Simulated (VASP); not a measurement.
# CaGe2Au2 in VASP: notebook

One slab, CaGe2Au2, is run at these levels: PBE; tasks: single point.

Everything below comes from runs of VASP 6.6.1. Logs are shortened: lines on timing, memory, paths and dates and some standing lists are left out, and cuts for length are marked.

## (1) The structure

The cell holds a slab with vacuum, 10 atoms: a = 4.353 Å, b = 5.801 Å, c = 17.688 Å, α = 90.00°, β = 90.00°, γ = 66.87°.

The cell was built by a generator and needn't be a form met in nature.

## (2) Single point, PBE

The input, INCAR:

```
SYSTEM = CaGe2Au2
PREC = Accurate
ENCUT = 520
EDIFF = 1E-6
ISMEAR = -1
SIGMA = 0.1
LREAL = .FALSE.
LASPH = .TRUE.
NELM = 100
ALGO = Fast
ISIF = 2
LWAVE = .FALSE.
LCHARG = .FALSE.
GGA = PE
NBANDS = 71
```

The input, KPOINTS:

```
Automatic mesh
0
G
  4 3 1
  0 0 0
```

The input, POSCAR:

```
CaGe2Au2
1.0
   -4.3530450000      0.0000000000      0.0000000000
   -2.2788010000      5.3350130000      0.0000000000
    0.0000000000      0.0000000000    -17.6878850000
Ca Au Ge
2 4 4
Direct
    0.9910447156      0.9891209262      0.9786952482
    0.1952945532      0.6271868503      0.7331580344
    0.3657598218      0.3619693148      0.9057374016
    0.4525573281      0.0671675964      0.6802578149
    0.8725008102      0.2475300435      0.8018970046
    0.9995639958      0.8937037267      0.5490800624
    0.6787045910      0.6260552692      0.8943352470
    0.8679344363      0.2616149202      0.6529353849
    0.4731168368      0.9861537357      0.8227542750
    0.6603529829      0.6426439823      0.5785566222
```

Potentials or basis: VASP PAW PBE potentials, release 64 (Ca_sv, Au, Ge_d).

Started as:

```bash
> cat potpaw_PBE.64/Ca_sv/POTCAR potpaw_PBE.64/Au/POTCAR potpaw_PBE.64/Ge_d/POTCAR > POTCAR
> mpirun -np 1 vasp_std > vasp.out
```

OUTCAR:

```text
SYSTEM = CaGe2Au2
   PREC = Accurate
   ENCUT = 520
   EDIFF = 1E-6
   ISMEAR = -1
   LREAL = .FALSE.
   LASPH = .TRUE.
   NELM = 100
   ISIF = 2
   GGA = PE

 ion  position               nearest neighbor table
   1  0.991  0.989  0.979-   3 3.02
   2  0.195  0.627  0.733-   4 3.13   5 3.15   5 3.28   4 3.30   3 3.37   4 3.37
   3  0.366  0.362  0.906-   7 2.43   9 2.52   5 2.74   7 2.78   1 3.02   5 3.09   2 3.37
   4  0.453  0.067  0.680-   8 2.39   8 2.53   9 2.56  10 2.89   2 3.13   5 3.17   6 3.19   5 3.25
                             2 3.30   2 3.37   6 3.44
   5  0.873  0.248  0.802-   9 2.48   7 2.60   8 2.64   9 2.74   3 2.74   3 3.09   2 3.15   4 3.17
                             4 3.25   2 3.28
   6  1.000  0.894  0.549-  10 2.50   8 2.70  10 2.72   4 3.19   4 3.44
   7  0.679  0.626  0.894-   9 2.30   3 2.43   5 2.60   3 2.78
   8  0.868  0.262  0.653-   4 2.39  10 2.42   4 2.53   5 2.64   6 2.70
   9  0.473  0.986  0.823-   7 2.30   5 2.48   3 2.52   4 2.56   5 2.74
  10  0.660  0.643  0.579-   8 2.42   6 2.50   6 2.72   4 2.89

  LATTYP: Found a simple monoclinic cell.
 ALAT       =     4.3530450000
 B/A-ratio  =     4.0633361245
 C/A-ratio  =     1.3149551725
 COS(beta)  =    -0.3623729221

  Lattice vectors:

 A1 = (  -4.3530450000,   0.0000000000,   0.0000000000)
 A2 = (   0.0000000000,   0.0000000000,  17.6878850000)
 A3 = (   2.0742440000,   5.3350130000,   0.0000000000)

Analysis of symmetry for initial positions (statically):
=====================================================================
 Subroutine PRICEL returns:
 Original cell was already a primitive cell.

 Routine SETGRP: Setting up the symmetry group for a
 simple monoclinic supercell.

 Subroutine GETGRP returns: Found  1 space group operations
 (whereof  1 operations were pure point group operations)
 out of a pool of  4 trial point group operations.

The static configuration has the point symmetry C_1 .

Analysis of symmetry for dynamics (positions and initial velocities):
=====================================================================
 Subroutine PRICEL returns:
 Original cell was already a primitive cell.

 Routine SETGRP: Setting up the symmetry group for a
 simple monoclinic supercell.

 Subroutine GETGRP returns: Found  1 space group operations
 (whereof  1 operations were pure point group operations)
 out of a pool of  4 trial point group operations.

The dynamic configuration has the point symmetry C_1 .

 Subroutine INISYM returns: Found  1 space group operations
 (whereof  1 operations are pure point group operations),
 and found     1 'primitive' translations

----------------------------------------------------------------------------------------

                                     Primitive cell

  volume of cell :     410.7755

  direct lattice vectors                    reciprocal lattice vectors
    -4.353045000  0.000000000  0.000000000    -0.229724250 -0.098124569  0.000000000
    -2.278801000  5.335013000  0.000000000     0.000000000  0.187440968  0.000000000
     0.000000000  0.000000000-17.687885000     0.000000000  0.000000000 -0.056535872

  length of vectors
     4.353045000  5.801318618 17.687885000     0.249803247  0.187440968  0.056535872

  position of ions in fractional coordinates (direct lattice)
     0.991044716  0.989120926  0.978695248
     0.195294553  0.627186850  0.733158034
     0.365759822  0.361969315  0.905737402
     0.452557328  0.067167596  0.680257815
     0.872500810  0.247530043  0.801897005
     0.999563996  0.893703727  0.549080062
     0.678704591  0.626055269  0.894335247
     0.867934436  0.261614920  0.652935385
     0.473116837  0.986153736  0.822754275
     0.660352983  0.642643982  0.578556622

  ion indices of the primitive-cell ions
   primitive index   ion index
                 1           1
                 2           2
                 3           3
                 4           4
                 5           5
                 6           6
                 7           7
                 8           8
                 9           9
                10          10

----------------------------------------------------------------------------------------

 KPOINTS: Automatic mesh

Automatic generation of k-mesh.
 Grid dimensions read from file:
 generate k-points for:    4    3    1

 Generating k-lattice:

  Cartesian coordinates                     Fractional coordinates (reciprocal lattice)
    -0.057431063 -0.024531142  0.000000000     0.250000000  0.000000000  0.000000000
     0.000000000  0.062480323  0.000000000     0.000000000  0.333333333  0.000000000
     0.000000000  0.000000000 -0.056535872     0.000000000  0.000000000  1.000000000

  Length of vectors
     0.062450812  0.062480323  0.056535872

  Shift w.r.t. Gamma in fractional coordinates (k-lattice)
     0.000000000  0.000000000  0.000000000

 Subroutine IBZKPT returns following result:
 ===========================================

 Found      7 irreducible k-points:

 Following reciprocal coordinates:
            Coordinates               Weight
  0.000000  0.000000  0.000000      1.000000
  0.250000 -0.000000  0.000000      2.000000
  0.500000 -0.000000  0.000000      1.000000
  0.000000  0.333333  0.000000      2.000000
  0.250000  0.333333  0.000000      2.000000
  0.500000  0.333333  0.000000      2.000000
 -0.250000  0.333333  0.000000      2.000000
   k-points           NKPTS =      7   k-points in BZ     NKDIM =      7   number of bands    NBANDS=     71
   number of dos      NEDOS =    301   number of ions     NIONS =     10
   total plane-waves  NPLWV = 215040
   dimension x,y,z NGX =    32 NGY =   48 NGZ =  140
   dimension x,y,z NGXF=    64 NGYF=   96 NGZF=  280
   ions per type =               2   4   4
   NGX,Y,Z   is equivalent  to a cutoff of  12.22, 13.76, 13.16 a.u.
   NGXF,Y,Z  is equivalent  to a cutoff of  24.44, 27.51, 26.32 a.u.
 SYSTEM =  CaGe2Au2
   PREC   = accura    normal or accurate (medium, high low for compatibility)
   ISTART =      0    job   : 0-new  1-cont  2-samecut
   ICHARG =      2    charge: 1-file 2-atom 10-const
   ISPIN  =      1    spin polarized calculation?
   LNONCOLLINEAR =      F non collinear calculations
   LSORBIT =      F    spin-orbit coupling
   LASPH  =      T    aspherical Exc in radial PAW
   ENCUT  =  520.0 eV  38.22 Ry    6.18 a.u.   8.09 10.79 32.89*2*pi/ulx,y,z
   NELM   =    100;   NELMIN=  2; NELMDL= -5     # of ELM steps
   EDIFF  = 0.1E-05   stopping-criterion for ELM
   LREAL  =      F    real-space projection
   EDIFFG = 0.1E-04   stopping-criterion for IOM
   NSW    =      0    number of steps for IOM
   IBRION =     -1    ionic relax: 0-MD 1-quasi-New 2-CG
   NFREE  =      0    steps in history (QN), initial steepest desc. (CG)
   ISIF   =      2    stress and relaxation
   ISYM   =      2    0-nonsym 1-usesym 2-fastsym
   POTIM  = 0.5000    time-step for ionic-motion
   TEBEG  =    0.0;   TEEND  =   0.0 temperature during run
   PSTRESS=    0.0 pullay stress
   NELECT =     120.0000    total number of electrons
   NUPDOWN=      -1.0000    fix difference up-down
   EMIN   =  10.00;   EMAX   =-10.00  energy-range for DOS
   EFERMI =   0.00;   METHOD = LEGACY
   ISMEAR =    -1;   SIGMA  =   0.10  broadening in eV -4-tet -1-fermi 0-gaus
   EFERMI_NEDOS =   21; number of points for ismear=-14 and -15
   IALGO  =     68    algorithm
   IMIX   =      4    mixing-type and parameters
     AMIX     =   0.40;   BMIX     =  1.00
     AMIX_MAG =   1.60;   BMIX_MAG =  1.00
  volume/ion in A,a.u.               =      41.08       277.20
  Fermi-wavevector in a.u.,A,eV,Ry     =   1.086260  2.052733 16.054337  1.179960
  Thomas-Fermi vector in A             =   2.222392
   LORBIT       =      0    0 simple, 1 ext, 2 COOP (PROOUT), +10 PAW based schemes
   GGA     = PE    functional components
   LHFCALC =     F    Hartree Fock is set to
   AEXX    =    0.0000 exact exchange contribution
   IVDW    =     0    specifies the selected vdW correction
   LEPSILON=     F    determine dielectric tensor
   LRPA    =     F    only Hartree local field effects (RPA)
 non-spin polarized calculation
 RMM-DIIS sequential band-by-band and
  energy-cutoff  :      520.00
  volume of cell :      410.78
 maximum number of plane-waves:     11094
   NGX = 17   NGY = 21   NGZ = 65

 number of electron     120.0000014 magnetization

 Free energy of the ion-electron system (eV)
  ---------------------------------------------------
  ext. energy  EPLUGINS =         0.00000000
  ---------------------------------------------------
  free energy    TOTEN  =       -35.66093660 eV

  energy without entropy =      -35.50251396  energy(sigma->0) =      -35.58172528

 E-fermi :   1.6681     XC(G=0):  -6.4392

 val. band max:        1.6200239729   @ k =   0.2500  -0.0000   0.0000
 cond. band min:       1.6949444290   @ k =  -0.2500   0.3333   0.0000
 fundamental gap:      0.0749204562
 Fermi energy:         1.6680990533

 k-point     1 :       0.0000    0.0000    0.0000
  band No.  band energies     occupation
      1     -40.7619      2.00000
      2     -39.6357      2.00000
      3     -23.2306      2.00000
      4     -23.1177      2.00000
      5     -23.1109      2.00000
      6     -23.0742      2.00000
[... 63 lines left out ...]
     70       4.4870      0.00000
     71       4.8009      0.00000

 k-point     2 :       0.2500   -0.0000    0.0000
  band No.  band energies     occupation
      1     -40.7614      2.00000
      2     -39.6351      2.00000
      3     -23.2305      2.00000
      4     -23.1177      2.00000
      5     -23.1118      2.00000
      6     -23.0740      2.00000
[... 63 lines left out ...]
     70       4.8047      0.00000
     71       5.0008      0.00000

 k-point     3 :       0.5000   -0.0000    0.0000
  band No.  band energies     occupation
      1     -40.7609      2.00000
      2     -39.6345      2.00000
      3     -23.2303      2.00000
      4     -23.1178      2.00000
      5     -23.1128      2.00000
      6     -23.0738      2.00000
[... 63 lines left out ...]
     70       4.7998      0.00000
     71       5.5332      0.00000

 k-point     4 :       0.0000    0.3333    0.0000
  band No.  band energies     occupation
      1     -40.7619      2.00000
      2     -39.6356      2.00000
      3     -23.2304      2.00000
      4     -23.1178      2.00000
      5     -23.1109      2.00000
      6     -23.0744      2.00000
[... 63 lines left out ...]
     70       4.4860      0.00000
     71       4.6149      0.00000

 k-point     5 :       0.2500    0.3333    0.0000
  band No.  band energies     occupation
      1     -40.7614      2.00000
      2     -39.6351      2.00000
      3     -23.2302      2.00000
      4     -23.1179      2.00000
      5     -23.1116      2.00000
      6     -23.0739      2.00000
[... 63 lines left out ...]
     70       4.7744      0.00000
     71       5.0699      0.00000

 k-point     6 :       0.5000    0.3333    0.0000
  band No.  band energies     occupation
      1     -40.7609      2.00000
      2     -39.6345      2.00000
      3     -23.2300      2.00000
      4     -23.1181      2.00000
      5     -23.1124      2.00000
      6     -23.0736      2.00000
[... 63 lines left out ...]
     70       4.6759      0.00000
     71       5.2978      0.00000

 k-point     7 :      -0.2500    0.3333    0.0000
  band No.  band energies     occupation
      1     -40.7614      2.00000
      2     -39.6351      2.00000
      3     -23.2303      2.00000
      4     -23.1178      2.00000
      5     -23.1118      2.00000
      6     -23.0740      2.00000
[... 63 lines left out ...]
     70       4.6235      0.00000
     71       5.1535      0.00000

------------------------ aborting loop because EDIFF is reached ----------------------------------------

  FORCE on cell =-STRESS in cart. coord.  units (eV):
  Direction    XX          YY          ZZ          XY          YZ          ZX
  --------------------------------------------------------------------------------------
  -------------------------------------------------------------------------------------
  Total        7.8186722      5.0392164      3.3327058      0.1701334      1.6178407     -0.4684559
  in kB       30.4957306     19.6548189     12.9987928      0.6635837      6.3101808     -1.8271524
  external PRESSURE =      21.0497808 kB  Pullay stress =       0.0000000 kB

 VOLUME and BASIS-vectors are now :
 -----------------------------------------------------------------------------
  energy-cutoff  :      520.00
  volume of cell :      410.78
      direct lattice vectors                 reciprocal lattice vectors
    -4.353045000  0.000000000  0.000000000    -0.229724250 -0.098124569  0.000000000
    -2.278801000  5.335013000  0.000000000     0.000000000  0.187440968  0.000000000
     0.000000000  0.000000000-17.687885000     0.000000000  0.000000000 -0.056535872

 POSITION                                       TOTAL-FORCE (eV/Angst)
 -----------------------------------------------------------------------------------
     -6.56807      5.27697    -17.31105        -0.155645     -0.057761      0.902450
     -2.27936      3.34605    -12.96801         0.277501      0.493823      0.028255
     -2.41703      1.93111    -16.02058         1.661816      0.371920     -1.371518
     -2.12306      0.35834    -12.03232        -0.821039     -1.036383      0.351642
     -4.36211      1.32058    -14.18386         0.164229     -0.152479      0.447374
     -6.38772      4.76792     -9.71206        -0.534255     -0.534293     -0.659114
     -4.38109      3.34001    -15.81890        -1.169804     -0.716941     -1.355463
     -4.37433      1.39572    -11.54905         0.737353      0.277139      0.582041
     -4.30675      5.26114    -14.55278        -0.623269      0.259219      0.425280
     -4.33900      3.42851    -10.23344         0.463113      1.095756      0.649052
 -----------------------------------------------------------------------------------
    total drift:                               -0.001043     -0.001755     -0.002097

  FREE ENERGIE OF THE ION-ELECTRON SYSTEM (eV)
  ---------------------------------------------------
  free  energy   TOTEN  =       -35.6609366009 eV

  energy  without entropy=      -35.5025139582  energy(sigma->0) =      -35.58172528
```

It took 32 min on 1 thread of Intel Xeon Platinum 8259CL at 2.50GHz (Skylake/Cascade Lake), shared host; peak memory 0.59 GiB.

What came out:

```
Free energy            : -35.6609 eV
Largest force          : 2.187 eV/Å
Band gap on the k mesh : none (metal or under the smearing width)
```

Forces on the atoms (eV/Å):
```
Ca  -0.156 -0.058  0.902
Ca   0.278  0.494  0.028
Au   1.662  0.372 -1.372
Au  -0.821 -1.036  0.352
Au   0.164 -0.152  0.447
Au  -0.534 -0.534 -0.659
Ge  -1.170 -0.717 -1.355
Ge   0.737  0.277  0.582
Ge  -0.623  0.259  0.425
Ge   0.463  1.096  0.649
```

Levels at points of the mesh, in eV from the Fermi level:
| k point | band 57 | band 58 | band 59 | band 60 | band 61 | band 62 | band 63 | band 64 |
| --- | --- | --- | --- | --- | --- | --- | --- | --- |
| (0.00, 0.00, 0.00) | -0.97 | -0.61 | -0.11 | 0.18 | 0.36 | 0.91 | 1.11 | 1.35 |
| (0.50, 0.00, 0.00) | -2.08 | -1.98 | -0.94 | -0.37 | -0.18 | 0.51 | 0.94 | 1.56 |

Caveat: the k mesh is coarse (spacing up to 0.39 Å⁻¹), so the values aren't converged.

## (3) Single point, PBE

The input, INCAR:

```
PREC = Accurate ; ENCUT = 520
EDIFF = 1E-6 ; ISMEAR = -1
SIGMA = 0.1 ; LREAL = F
LASPH = T ; NELM = 100
ALGO = Fast ; ISIF = 2
LWAVE = F ; LCHARG = F
GGA = PE ; NBANDS = 71
```

The input, KPOINTS:

```
regular mesh
0
Gamma
  4 3 1
```

The input, POSCAR:

```
CaGe2Au2
1.0
   -4.3530450000      0.0000000000      0.0000000000
   -2.2788010000      5.3350130000      0.0000000000
    0.0000000000      0.0000000000    -17.6878850000
Ca Au Ge
2 4 4
Direct
    0.9890016200      0.9998483603      0.9769066793
    0.1936566873      0.6317360426      0.7309825906
    0.3484133945      0.3561029748      0.9071779922
    0.4556783024      0.0640270230      0.6800469361
    0.8771811726      0.2498282572      0.8011445687
    0.0056852605      0.8901101084      0.5511644835
    0.7122690960      0.6456428504      0.8982981855
    0.8568069164      0.2575318935      0.6527068669
    0.4699875700      0.9838915107      0.8190174800
    0.6453528996      0.6582289490      0.5783184931
```

Potentials or basis: VASP PAW PBE potentials, release 64 (Ca_sv, Au, Ge_d).

Started as:

```bash
> cat potpaw_PBE.64/Ca_sv/POTCAR potpaw_PBE.64/Au/POTCAR potpaw_PBE.64/Ge_d/POTCAR > POTCAR
> mpirun -np 1 vasp_std > vasp.out
```

Wall time 29 min (1 thread of Intel Xeon Platinum 8259CL at 2.50GHz (Skylake/Cascade Lake), shared host); peak memory 0.59 GiB.

Results (log left out):

* Free energy: -35.9383 eV
* Largest force: 2.114 eV/Å
* Band gap on the k mesh: none (metal or under the smearing width)

Forces in eV/Å, atoms in the order of the input:
```
Ca  -0.303  0.016  0.751
Ca   0.321  0.339 -0.051
Au   0.045  0.819 -0.811
Au  -0.176 -0.864  0.565
Au   0.765  0.367 -0.092
Au  -0.499 -0.434 -0.460
Ge   0.227 -1.708 -1.226
Ge   0.029  0.742  0.761
Ge  -0.818  0.252  0.164
Ge   0.410  0.471  0.399
```

Levels at points of the mesh, in eV from the Fermi level:
```tsv
k point	band 56	band 57	band 58	band 59	band 60	band 61	band 62	band 63	band 64	band 65
(0.00, 0.00, 0.00)	-1.99	-1.08	-0.66	-0.01	0.10	0.35	0.94	1.15	1.35	1.65
(0.50, 0.00, 0.00)	-2.35	-2.14	-2.01	-0.90	-0.36	-0.32	0.54	0.95	1.57	1.96
```

Caveat: the k mesh is coarse (spacing up to 0.39 Å⁻¹), so the values aren't converged. Spin-orbit coupling is left out, which matters for the levels of Au.

(Continued in part 2 of 2.)
